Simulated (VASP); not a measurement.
Method: LDA (Ceperley-Alder, Perdew-Zunger), VASP's LDA PAW potentials (set 64) (plane waves; VASP). Each cell was relaxed at this level.

### Question
Which of these has an unstable (imaginary) mode at Γ?
(A) Ag3SI, Pm-3m (221)
(B) BeCl2, Ibam (72)
(C) BaCd2P2, P-3m1 (164)
(D) MgCdTe2, P-4m2 (115)

### Answer
A, Ag3SI, Pm-3m (221). Its optical Γ-point modes are 83i (×3), 57i (×3), 29 (×3), 327 (×3) cm⁻¹.
